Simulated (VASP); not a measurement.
Given:

```yaml
crystal:
  lattice:
    - [0.00000, 2.75000, 2.75000]
    - [2.75000, 0.00000, 2.75000]
    - [2.75000, 2.75000, 0.00000]
  atoms:
    - { symbol: Li, position: [0.00000, 0.00000, 0.00000] }
    - { symbol: Br, position: [0.50000, 0.50000, 0.50000] }
```

Computed with eigenvalue-self-consistent GW0 on PBE orbitals, VASP's PBE PAW potentials (set 64) (plane waves; VASP 6.6.1). Run with PREC = Normal, 500 eV cut-off, 4×4×4 Γ-centred mesh, Gaussian smearing of 0.010 eV, potentials Li_sv_GW Br_GW.

The mesh is coarse and the basis finite, so the quasiparticle values are not converged.

### Question
The job: LiBr (rock salt), 2 atoms, evGW0@PBE, GW step (160 bands, 64 frequency points, 4 GW iterations, 200 eV cut-off for the response function), 500 eV, 4×4×4 Γ-centred mesh. Roughly how much core time does it take on a busy server core?

### Answer
About 10 core-minutes (one run on a shared machine, a rough figure). It had 8 irreducible k-points, 160 bands and up to 1067 plane waves.

The compound is LiBr in the rock salt structure. The cell was not relaxed at this level. The k-mesh is coarse (spacing up to 0.49 per Å, 2π included), so the numbers may not be converged in it.
